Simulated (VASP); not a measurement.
# 2H-MoSSe monolayer: relaxation and electronic structure

Wanted: how 2H-MoSSe monolayer relaxes, and what it costs to take an electron out.

Main program and level: VASP 6.6.1; PBE with D3(BJ), no spin polarisation; plane waves and PAW (Se, Mo, S).

Most raw output is cut from this account.

### 1. Starting point

The cell holds 3 atoms: 1 Se, 1 Mo and 1 S. Its edges and angles: a = 3.250 Å, b = 3.250 Å, c = 21.393 Å, α = 90.0°, β = 90.0°, γ = 120.0°. Vacuum lies along c.

### 2. Surface relaxation

The sheet's cell relaxes in its plane with the atoms, while the vacuum is kept.

The input, INCAR:

```
SYSTEM = MoSeS
PREC = Normal
ENCUT = 400
EDIFF = 1E-05
NELM = 120
ISMEAR = -1
SIGMA = 0.05
LREAL = .FALSE.
ALGO = Fast
GGA = PE
IVDW = 12
NBANDS = 15
LORBIT = 11
LWAVE = .FALSE.
LCHARG = .FALSE.
KPAR = 2
IBRION = 2
NSW = 40
ISIF = 3
EDIFFG = -0.02
POTIM = 0.4
IDIPOL = 3
LDIPOL = .TRUE.
DIPOL = 0.5 0.5 0.502
LATTICE_CONSTRAINTS = .TRUE. .TRUE. .FALSE.
```

The input, POSCAR:

```
MoSeS
1.0
    3.2500000000      0.0000000000      0.0000000000
   -1.6250000000      2.8145825623      0.0000000000
    0.0000000000      0.0000000000     21.3930713782
Se Mo S
1 1 1
Direct
    0.3333333333      0.6666666667      0.4206969556
    0.0000000000      0.0000000000      0.5052301876
    0.3333333333      0.6666666667      0.5793030444
```

The input, KPOINTS:

```
Automatic mesh
0
Gamma
12 12 1
0 0 0
```

Potentials, in the order of the species: Se, Mo and S (PBE family, release 64).

Launch:

```console
mpirun -np 2 vasp_std
```

The job ended after 32 s (2 MPI ranks of AMD EPYC 9R14 (Zen 4), shared host; peak memory 0.37 GiB; 62 s of CPU time).

This run has no spin polarisation, so a moment on Mo, if there is one, isn't seen. The gap is read on the k-mesh alone, so it is an upper bound where the band edges lie off the mesh. LASPH is off, so gradient terms of the non-spherical density inside the spheres are left out; for open d or f shells this can shift gaps and moments. The data set Mo keeps the semicore shell frozen, which is cheaper and a little less accurate. The run keeps the 6 symmetry operations of its start, so it cannot find a distortion of lower symmetry.

The steps of the relaxation:

| step | energy less that of the first step (eV) | largest force (eV/Å) | pressure (GPa) | volume (Å³) |
| --- | --- | --- | --- | --- |
| 1 | 0.0000 | 1.5563 | -2.58 | 195.69 |
| 2 | -0.0980 | 0.0746 | 1.20 | 183.68 |
| 3 | -0.1151 | 0.4239 | 0.00 | 186.85 |
| 4 | -0.1307 | 0.2346 | -0.01 | 189.01 |
| 5 | -0.1355 | 0.2256 | 0.00 | 190.82 |
| 6 | -0.1356 | 0.2469 | 0.02 | 191.07 |
| 7 | -0.1362 | 0.1836 | -0.05 | 191.90 |
| 8 | -0.1369 | 0.0205 | -0.06 | 191.55 |
| 9 | -0.1369 | 0.0167 | -0.04 | 191.54 |

```
cell as run  before  after  change
      a (Å)   3.250  3.215  -1.1 %
      b (Å)   3.250  3.215  -1.1 %
```

The atoms that moved most (Å, along periodic axes as changes of fractional coordinates times the final cell, across vacuum about the mean position):

| atom | dx | dy | dz | length |
| --- | --- | --- | --- | --- |
| Se1 | 0.000 | 0.000 | 0.081 | 0.081 |
| S3 | 0.000 | 0.000 | -0.065 | 0.065 |
| Mo2 | 0.000 | 0.000 | -0.016 | 0.016 |

Final coordinates:

```xyz
3
Lattice="3.2154 0.0000 0.0000 -1.6077 2.7846 0.0000 0.0000 0.0000 21.3931" Properties=species:S:1:pos:R:3
Se    0.0000    1.8564    9.0813
Mo    0.0000    0.0000   10.7923
S     0.0000    1.8564   12.3278
```

This step gave:

```
electronic cycles                               : 67
electrons                                       : 18
free energy (TOTEN)                             : -21.85 eV
Fermi energy                                    : -1.691 eV
labelled metallic, from the levels on this mesh : no
dipole moment                                   : 0, 0, 0.03727 e·Å
gap on the k-mesh                               : 1.673 eV
least direct gap on the k-mesh                  : 1.673 eV
```

The run ended after 9 ionic steps, 0.137 eV below its first step, once forces and stress met EDIFFG = -0.02.

Only the dipole across the slab is computed (IDIPOL = 3); zeros along the plane are no results.

VASP counts the dipole in electrons times Å, so a positive number points the physical dipole along −c.

### 3. Potential and states of the slab

A static run writes the electrostatic potential without exchange and correlation (LVHAR), which is flat in the vacuum and gives the level to count from. The dipole correction cancels the field that unlike faces would set up across the vacuum.

The input, INCAR:

```
SYSTEM = MoSeS
PREC = Normal
ENCUT = 340
EDIFF = 1E-06
NELM = 120
ISMEAR = -1
SIGMA = 0.05
LREAL = .FALSE.
ALGO = Fast
GGA = PE
IVDW = 12
NBANDS = 22
LORBIT = 11
LWAVE = .FALSE.
LCHARG = .TRUE.
IDIPOL = 3
LDIPOL = .TRUE.
DIPOL = 0.5 0.5 0.502
LVHAR = .TRUE.
LVACPOTAV = .TRUE.
LELF = .TRUE.
NEDOS = 1500
```

The input, POSCAR:

```
MoSeS
1.0
    3.2153530674      0.0000000000      0.0000000000
   -1.6076765337      2.7845774385      0.0000000000
    0.0000000000      0.0000000000     21.3930713782
Se Mo S
1 1 1
Direct
    0.3333333333      0.6666666667      0.4244974201
    0.0000000000      0.0000000000      0.5044786957
    0.3333333333      0.6666666667      0.5762540718
```

KPOINTS is that of step 2.

Launch:

```console
mpirun -np 2 vasp_std
```

It took 12 s on 2 MPI ranks; peak memory 0.29 GiB; 22 s of CPU time.

Numbers from this step:

* electronic cycles: 21
* free energy (TOTEN): -21.84 eV
* dipole moment: 0, 0, 0.03731 e·Å
* vacuum levels: 3.479, 2.725 eV
* ionisation potentials of the upper and lower face: 5.987, 5.233 eV
* electron affinities of the upper and lower face: 4.313, 3.559 eV

The density of states has structure finer than the step of the table below, so its rows give means over 0.5 eV, whole bins alone (the curve runs from -12.0 to 9.67 eV). Peaks (eV: height): total -3.79: 5.37, 8.32: 5.22, 9.09: 5.36, 9.61: 6.68; Se s -3.75: 0.102, 1.90: 0.046, 8.28: 0.0722, 9.61: 0.0648; Se p -3.75: 0.824, -3.05: 0.732, -1.72: 0.820, -1.41: 1.04; Se d 7.97: 0.193, 8.32: 0.226, 8.67: 0.164, 9.15: 0.232; Mo s -3.75: 0.298, 6.75: 0.257, 7.97: 0.235, 8.32: 0.320.

Density of states against energy, zero at the valence-band top; means over each step; 7 of 9 lines; values in states/eV/cell:

```
energy (eV)   total     Se s    Se p     Se d     Mo s     Mo p     Mo d
      -11.5  0.0149   8.7e-4       0        0   2.5e-5   2.6e-4  0.00150
      -11.0       0        0       0        0        0        0        0
      -10.5       0        0       0        0        0        0        0
      -10.0       0        0       0        0        0        0        0
       -9.5       0        0       0        0        0        0        0
       -9.0       0        0       0        0        0        0        0
       -8.5       0        0       0        0        0        0        0
       -8.0       0        0       0        0        0        0        0
       -7.5       0        0       0        0        0        0        0
       -7.0       0        0       0        0        0        0        0
       -6.5       0        0       0        0        0        0        0
       -6.0   0.100   3.1e-4  0.0230   1.9e-4   0.0108  0.00232   0.0105
       -5.5    1.38  0.00753   0.288  0.00499    0.128   0.0291    0.220
       -5.0    3.55   0.0206   0.555   0.0139    0.147   0.0975    0.850
       -4.5    1.13   0.0114   0.198  0.00342   0.0153   0.0349    0.270
       -4.0    2.49   0.0411   0.382   0.0106    0.105   0.0992    0.558
       -3.5    2.37   0.0439   0.386  0.00973    0.119   0.0762    0.539
       -3.0    3.56   0.0121   0.517   0.0154   0.0245    0.103     1.14
       -2.5    1.84  0.00654   0.230  0.00908   0.0124   0.0418    0.722
       -2.0    2.54   0.0212   0.518  0.00870   0.0114   0.0985    0.627
       -1.5    3.44   0.0226   0.788   0.0204   0.0158    0.166    0.934
       -1.0    1.88  0.00910   0.412   0.0140  0.00888   0.0896    0.616
       -0.5    2.87  0.00409   0.280   0.0115   0.0159   0.0816     1.44
        0.0   0.850  0.00114  0.0480  0.00299  0.00648   0.0110    0.510
        0.5  6.5e-4        0  4.2e-5        0        0        0   4.4e-4
        1.0       0        0       0        0        0        0        0
        1.5   0.322  0.00363  0.0312  0.00356  0.00403  0.00264    0.185
        2.0    3.51   0.0294   0.320   0.0285   0.0219   0.0334     2.22
        2.5    3.99   0.0199   0.329   0.0348   0.0333   0.0341     2.45
        3.0    2.96   0.0196   0.278   0.0407  0.00588   0.0341     1.50
        3.5    1.70   0.0170   0.229   0.0237  0.00155   0.0133    0.783
        4.0    2.41   0.0204   0.348   0.0312  0.00271  0.00548     1.11
        4.5    1.09   0.0204   0.126   0.0107  0.00155  0.00358    0.556
        5.0   0.361  0.00447  0.0131  0.00111  0.00401  0.00101   0.0300
        5.5   0.565  0.00341  0.0129  0.00233  0.00581  0.00212   0.0117
        6.0    1.46  0.00608  0.0175   0.0319   0.0989   0.0226   0.0597
        6.5    2.18  0.00912  0.0358   0.0565    0.131   0.0556    0.101
        7.0    2.40   0.0140  0.0538   0.0630    0.124   0.0729    0.103
        7.5    2.35   0.0244  0.0363   0.0648    0.118   0.0470   0.0544
        8.0    3.70   0.0387  0.0777    0.141    0.168    0.154    0.113
        8.5    3.73   0.0306   0.102    0.145    0.143    0.100    0.146
        9.0    3.52   0.0220  0.0702    0.141   0.0845    0.125    0.151
```

Zero at the Fermi level. The planar average of the electrostatic potential by height:

```
height (Å)  planar average of the electrostatic potential (eV)
         0                                                4.80
         1                                                4.42
         2                                                4.42
         3                                                4.42
         4                                                4.42
         5                                                4.42
         6                                                4.41
         7                                                4.30
         8                                                2.19
         9                                               -11.4
        10                                               -5.12
        11                                               -8.25
        12                                               -11.7
        13                                               -1.18
        14                                                4.91
        15                                                5.16
        16                                                5.17
        17                                                5.17
        18                                                5.17
        19                                                5.17
        20                                                5.17
        21                                                5.16
```

Density of states in the PAW spheres, an atom over height of the layer and energy from the Fermi level.

Ten even steps from '0' (0.00 states/eV) to '9' (1.42 states/eV), each cell a mean:
```
000
000
000
020
192
282
452
573
453
263
152
485
253
474
111
242
474
231
000
000
000
000
```
Columns: height of the layer (Å) from 9.1 to 12.3 (not evenly spaced); rows upwards: energy from the Fermi level (eV) from -7.9 to 0.5.

Valence density in the ca plane at fractional y = 0.667, with atoms of Se and S within 0.2 Å of it. It is the smooth field of the valence electrons, not physical close to the nuclei.

Ten even steps from '0' (0.0 e/Å³) to '9' (1.1 e/Å³), each cell a mean:
```
00000000000000000011222233222110000000000000
00000000000000000001122233222110000000000000
00000000000000000123443223334421000000000000
00000000000000000257775322479974100000000000
00000000000000001475266322597597200000000000
00000000000000001474156322596497200000000000
00000000000000000367675322489984100000000000
00000000000000000124543322345531000000000000
```
Columns run along c (16.0 Å, from fractional 0.09 to 0.84 of the cell), rows up along a (3.2 Å). Atoms in or near the plane, at fractional coordinates: Se at (0.42, 0.33), S at (0.58, 0.33).

ELF in the ca plane at fractional y = 0.667, with atoms of Se and S within 0.2 Å of it. It is the smooth field of the valence electrons, not physical close to the nuclei.

Values, 5 rows by 16 columns, each cell a mean:
```
0.00 0.00 0.00 0.01 0.07 0.25 0.24 0.17 0.21 0.19 0.04 0.00 0.03 0.00 0.00 0.00
0.00 0.00 0.00 0.05 0.36 0.63 0.52 0.21 0.51 0.59 0.27 0.03 0.00 0.00 0.00 0.00
0.00 0.00 0.00 0.30 0.81 0.82 0.71 0.30 0.70 0.82 0.74 0.18 0.00 0.00 0.00 0.00
0.00 0.00 0.01 0.37 0.86 0.77 0.67 0.31 0.64 0.78 0.80 0.27 0.00 0.00 0.00 0.00
0.00 0.00 0.07 0.11 0.58 0.80 0.66 0.24 0.67 0.78 0.48 0.07 0.00 0.00 0.00 0.00
```
Columns run along c (16.0 Å, from fractional 0.17 to 0.91 of the cell), rows up along a (3.2 Å). Atoms in or near the plane, at fractional coordinates: Se at (0.42, 0.33), S at (0.58, 0.33).

Electrostatic potential energy in the ca plane at fractional y = 0.667, with atoms of Se and S within 0.2 Å of it. With pseudopotentials it is smooth inside the atoms' cores, unlike the true potential.

Values in eV, 5 rows by 16 columns, each cell a mean:
```
  3   3   3   3   3   3   1  -1  -9 -10  -1   2   3   3   3   3
  3   3   3   3   3   2  -1  -8  -7  -8  -5   1   3   3   3   3
  3   3   3   3   3   2 -16 -43  -9  -6 -45 -13   3   3   3   3
  3   3   3   3   3   2 -21 -41 -12  -8 -51 -18   3   3   3   3
  3   3   3   3   3   2  -5 -23  -6  -6 -18  -3   3   3   3   3
```
Columns run along c (16.0 Å, from fractional 0.09 to 0.84 of the cell; values clipped at the 3rd and 97th percentile), rows up along a (3.2 Å). Atoms in or near the plane, at fractional coordinates: Se at (0.42, 0.33), S at (0.58, 0.33).

The map of layer states is cut here 0.5 eV above the Fermi level, so it leaves out the states above that.

The vacuum level lies 5.99 eV above the highest filled level at the upper face; the two faces differ by 0.75 eV, the step that the slab's dipole of 0.037 e·Å makes.

VASP counts the dipole in electrons times Å, so a positive number points the physical dipole along −c.

The program found no field-free point at its default tolerance, but its printed level agrees with the flat part of the planar average.

### 4. The slab in a field, field -0.1

A field across the slab, with the atoms held, gives the electronic response: the dipole changes linearly with the field, and the energy has a linear term from the slab's own dipole and a quadratic one from its polarisability.

The input, INCAR:

```
SYSTEM = MoSeS
PREC = Normal
ENCUT = 340
EDIFF = 1E-06
NELM = 120
ISMEAR = -1
SIGMA = 0.05
LREAL = .FALSE.
ALGO = Fast
GGA = PE
IVDW = 12
NBANDS = 15
LORBIT = 11
LWAVE = .FALSE.
LCHARG = .FALSE.
KPAR = 2
IDIPOL = 3
LDIPOL = .TRUE.
DIPOL = 0.5 0.5 0.502
EFIELD = -0.1
LVHAR = .TRUE.
```

POSCAR is that of step 3.

KPOINTS is that of step 3.

Launch:

```console
mpirun -np 2 vasp_std
```

Run time: 8.6 s. Hardware: 2 MPI ranks; peak memory 0.32 GiB.

Numbers from this step:

```yaml
fermi_energy: -1.698 eV
dipole_moment: 0, 0, 0.01082 e·Å
gap_on_the_k_mesh: 1.674 eV
least_direct_gap_on_the_k_mesh: 1.674 eV
```

Zero at the Fermi level. Planar average of the electrostatic potential against height:

| height (Å) | planar average of the electrostatic potential (eV) |
| --- | --- |
| 0 | 4.80 |
| 1 | 3.73 |
| 2 | 3.82 |
| 3 | 3.92 |
| 4 | 4.02 |
| 5 | 4.12 |
| 6 | 4.22 |
| 7 | 4.21 |
| 8 | 2.16 |
| 9 | -11.4 |
| 10 | -5.13 |
| 11 | -8.24 |
| 12 | -11.7 |
| 13 | -1.16 |
| 14 | 4.99 |
| 15 | 5.33 |
| 16 | 5.44 |
| 17 | 5.54 |
| 18 | 5.64 |
| 19 | 5.74 |
| 20 | 5.84 |
| 21 | 5.90 |

Energy at zero smearing: -21.84096 eV.

### 5. The slab in a field, field 0.1

INCAR, as its differences from that of step 4:

```diff
@@ -19,3 +19,3 @@
 DIPOL = 0.5 0.5 0.502
-EFIELD = -0.1
+EFIELD = 0.1
 LVHAR = .TRUE.
```

POSCAR is that of step 4.

KPOINTS is that of step 4.

Launch:

```console
mpirun -np 2 vasp_std
```

Elapsed: 9 s, on 2 MPI ranks; peak memory 0.32 GiB.

This step gave:

```
electronic cycles              : 22
free energy (TOTEN)            : -21.85 eV
Fermi energy                   : -1.685 eV
dipole moment                  : 0, 0, 0.06381 e·Å
gap on the k-mesh              : 1.673 eV
least direct gap on the k-mesh : 1.673 eV
```

The planar average of the electrostatic potential oscillates, so the rows of the table below give means over windows of 1 Å about each position, cut where the curve ends. Its maxima inside the range that stand out by 2 % of the span (Å: eV): 10.0: -5.08, 11.5: -5.71, 14.7: 5.00. Its minima: 9.2: -11.6, 10.8: -8.70, 12.3: -14.4.

Zero at the Fermi level. Table of planar average of the electrostatic potential by height; means over each step:

```csv
height (Å),planar average of the electrostatic potential (eV)
0,5.05
1,5.11
2,5.01
3,4.91
4,4.81
5,4.71
6,4.60
7,4.36
8,1.16
9,-10.4
10,-6.81
11,-7.70
12,-10.8
13,-2.69
14,4.71
15,4.98
16,4.90
17,4.80
18,4.70
19,4.60
20,4.50
21,4.45
```

Energy at zero smearing: -21.84842 eV.

### 6. Putting the energies together

This step: slab, PBE + D3(BJ); plane waves and PAW (VASP 6.6.1).

This step runs nothing: it gathers the runs above.

This step gave:

```yaml
polarisability_per_area_of_the_slab_or_monolayer: 0.4261 Å
ionisation_potential_at_the_upper_face: 5.987 eV
```

VASP counts both for electrons: a positive EFIELD is a field along -c, and a positive dipole, in electrons times A, points along -c. Field, by row:

```csv
EFIELD (eV/Å),dipole along z (e Å),energy change (eV)
-0.1,0.01082,0.002402
0,0.03731,0
0.1,0.06381,-0.005055
```

The polarisability is the slope of the dipole against the field, as a volume for each unit of area.

### 7. Slab, bad settings

This step: PBE with D3(BJ), no spin polarisation; plane waves and PAW (Se, Mo, S) (VASP 6.6.1).

As a lesson, the run is repeated with a fault in its input.

INCAR, as its differences from that of step 5:

```diff
@@ -4,3 +4,3 @@
 EDIFF = 1E-06
-NELM = 120
+NELM = 84
 ISMEAR = -1
@@ -19,3 +19,3 @@
 DIPOL = 0.5 0.5 0.502
-EFIELD = 0.1
 LVHAR = .TRUE.
+LVACPOTAV = .TRUE.
```

POSCAR is that of step 5.

The input, KPOINTS:

```
Automatic mesh
0
Gamma
1 1 1
0 0 0
```

Launch:

```console
mpirun -np 2 vasp_gam
```

The job ended after 3 s (2 MPI ranks; peak memory 0.25 GiB).

The fault in the input: one k point for a small cell. The run ended without an error; the comparison shows what it cost.

Against the run that it repeats, NBANDS also differs.

Side by side:

```csv
quantity,this run,the run it repeats,difference
energy at zero smearing (eV),-13.705,-21.843,8.14
free energy (TOTEN) (eV),-13.705,-21.843,8.14
Fermi energy (eV),-1.6042,-1.6912,0.0870
gap on the k-mesh (eV),2.4158,1.6734,0.742
electronic cycles,22,21,1
```

One result that differs is the free energy (TOTEN), -13.7 eV against -21.8 eV.

The energy is off by more than 1 eV an atom and means nothing for this system.

### 8. Summary of results

- ionisation potential of the slab: 5.99 eV
- polarisability per area of the slab or monolayer: 0.426 Å

In words: The ionisation potential is 5.99 eV at the upper face and 5.23 eV at the lower. The atom that ends on top (S) moved inwards by 0.07 Å, counted from the mean of all atoms. Semilocal band edges put the ionisation potential too low and the gap too small. The slab has a gap, so the level below the vacuum is counted from the highest filled level.

[Lines on the potential files, build, host, timing and source positions are cut from VASP's logs without a mark.]

[Logs are printed without paths, hosts, clocks, repeated set-up lines and the standing remarks that a program may print on its own settings, such as how far it seeks lower states.]

[Hosts, paths, dates, database ids (printed as entryN), source tags and the programs' standing remarks are cut or masked in the printed files.]

[In band tables of VASP the shares of atoms and orbitals are scaled to a sum of 1 inside the atoms' spheres.]

[Runs that stopped without an error message from VASP are left out.]
